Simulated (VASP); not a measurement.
Consider the following.

```xyz
3
Lattice="0.0000 2.8750 2.8002 2.8386 0.0000 2.8002 2.8386 2.8750 0.0000" Properties=species:S:1:pos:R:3 pbc="T T T"
Li     1.4193     1.4375     1.4001
Li     4.2580     4.3125     4.2002
S      0.0865     0.0000     0.0000
```

Calculation: PBE GGA, VASP's PBE PAW potentials (set 64) (plane waves; VASP 6.6.1). Run with 520 eV cut-off, 6×6×6 Γ-centred mesh, Gaussian smearing of 0.050 eV, potentials Li_sv S.

Q: Which forces act on the atoms, in eV/Å?

A: 
```tsv
atom	Fx	Fy	Fz
Li1	0.167	0.000	0.000
Li2	0.167	0.000	0.000
S3	-0.334	0.000	0.000
```

Q: Give the stress tensor in GPa (positive for a compressed cell).

A: 
```
 0.63   0.00   0.00
 0.00  -0.09   0.00
 0.00   0.00   1.63
```
The pressure is its mean diagonal, 0.72 GPa.

The compound is Li2S in the antifluorite structure. The cell was not relaxed at this level, atoms are displaced from their ideal sites.
